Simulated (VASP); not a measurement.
# RbBr, excited state by fixed occupations: which settings are enough?

RbBr, molecule in box, 2 atoms in the cell. PBE, excited states by fixed occupations; PAW potentials Br, Rb_sv (PBE set). VASP 6.6.1.

Wanted: vertical excitation within 0.03 eV; triplet within 0.03 eV.

Electron moved: highest filled to lowest empty level.

POSCAR of the starting run:
```
RbBr
1.0
    8.0000000000      0.0000000000      0.0000000000
    0.0000000000      8.3000000000      0.0000000000
    0.0000000000      0.0000000000     11.5450000000
Br Rb
1 1
Direct
    0.5000000000      0.5000000000      0.3724638700
    0.5000000000      0.5000000000      0.6275361300
```

The series start from Algorithm at fixed occupations: Damped, LDIAG false; Cutoff (eV): 430; SCF threshold (eV): 1e-5; Vacuum (Å): 8. Each series keeps the choices made before it, and each single choice may use up half of a tolerance. Times cover all steps of a run.

## Algorithm at fixed occupations

| Algorithm at fixed occupations | Vertical excitation (eV) | Triplet (eV) |
|---|---|---|
| Damped, LDIAG false | 3.964 | 3.943 |
| All, LDIAG false | 3.964 | 3.943 |
| VeryFast, LDIAG false | 3.973 | 3.943 |
| Normal | 4.069 | 4.046 |

Chosen: Damped, LDIAG false.

## Cutoff (eV)

| Cutoff (eV) | Vertical excitation (eV) | Triplet (eV) |
|---|---|---|
| 300 | 3.965 | 3.944 |
| 360 | 3.964 | 3.943 |
| 430 | 3.964 | 3.943 |
| 520 | 3.964 | 3.943 |
| 650 (reference) | 3.963 | 3.943 |

Chosen: 300, the loosest value from which every tighter one stays within half of the tolerance.

## SCF threshold (eV)

| SCF threshold (eV) | Vertical excitation (eV) | Triplet (eV) | Time (s) |
|---|---|---|---|
| 0.0001 | 3.965 | 3.944 | 42 |
| 1e-5 | 3.965 | 3.944 | 49 |
| 1e-6 (reference) | 3.965 | 3.944 | 57 |

Chosen: 0.0001.

## Vacuum (Å)

| Vacuum (Å) | Vertical excitation (eV) | Triplet (eV) | Time (s) |
|---|---|---|---|
| 6 | 3.212 | 3.189 | 24 |
| 8 | 3.965 | 3.944 | 42 |
| 10 | 4.224 | 4.202 | 71 |
| 12 (reference) | 4.292 | 4.269 | 110 |

Chosen: 12; the next looser run is off by more than half of the tolerance, so convergence isn't shown beyond this value.

## All choices together

| Input | Vertical excitation (eV) | Triplet (eV) |
|---|---|---|
| fixed occupations from random orbitals, ALGO = Normal, at the starting cutoff and vacuum (naive) | 3.964 | 3.943 |
| chosen settings | 4.292 | 4.269 |
| reference settings throughout | 4.290 | 4.268 |

The chosen settings stay within the tolerance of the reference run, but the reference itself isn't shown to be converged in: Vacuum (Å).

## The input

INCAR.step1:
```
SYSTEM = RbBr
PREC     = Accurate       ! precision mode
ENCUT    = 300            ! plane-wave cutoff, eV
EDIFF    = 1E-4           ! SCF threshold, eV
NELM     = 200            ! most SCF steps
ALGO     = Normal         ! electronic algorithm
ISMEAR   = 0              ! smearing method
SIGMA    = 0.01           ! smearing width, eV
LREAL    = .FALSE.        ! projectors in reciprocal space
LASPH    = .TRUE.         ! aspherical terms in the spheres
LMAXMIX  = 4              ! l up to which the mixer works
LORBIT   = 11             ! projections on sites
LWAVE    = .TRUE.         ! write WAVECAR
LCHARG   = .FALSE.        ! write CHGCAR
GGA      = PE             ! functional
ISYM     = 0            
ISPIN    = 2              ! spin polarisation
MAGMOM   = 2*0            ! initial moments
NBANDS   = 16             ! bands
NUPDOWN  = 0              ! fixed moment
```

INCAR.step2, as INCAR.step1 but for:
```
- NELM = 200
- ALGO = Normal
- ISMEAR = 0
- LWAVE = .TRUE.
- NUPDOWN = 0
+ NELM = 300
+ ALGO = Damped
+ ISMEAR = -2
+ LWAVE = .FALSE.
+ ISTART = 1
+ TIME = 0.4
+ LDIAG = .FALSE.
+ FERWE = 8*1 8*0
+ FERDO = 7*1 1*0 1*1 7*0
```

INCAR.step3, as INCAR.step2 but for:
```
- FERWE = 8*1 8*0
- FERDO = 7*1 1*0 1*1 7*0
+ FERWE = 9*1 7*0
+ FERDO = 7*1 9*0
```

KPOINTS:
```
k-points
0
Gamma
  1 1 1
```

POSCAR:
```
RbBr
1.0
   12.0000000000      0.0000000000      0.0000000000
    0.0000000000     12.3000000000      0.0000000000
    0.0000000000      0.0000000000     15.5450000000
Br Rb
1 1
Direct
    0.5000000000      0.5000000000      0.4052816800
    0.5000000000      0.5000000000      0.5947183200
```

Commands (each step's output is kept before the next begins):
```
cat potpaw_PBE.64/Br/POTCAR potpaw_PBE.64/Rb_sv/POTCAR > POTCAR
cp INCAR.step1 INCAR
mpirun -np 4 vasp_gam > vasp.out
cp WAVECAR WAVECAR.0
cp INCAR.step2 INCAR
mpirun -np 4 vasp_gam > vasp.out
cp WAVECAR.0 WAVECAR
cp INCAR.step3 INCAR
mpirun -np 4 vasp_gam > vasp.out
```

Limits: The excited determinant mixes singlet and triplet.

The chosen input took VASP 6.6.1 110 s on 4 cores (Intel Xeon Platinum 8259CL @ 2.50GHz (Skylake/Cascade Lake)), a shared host.
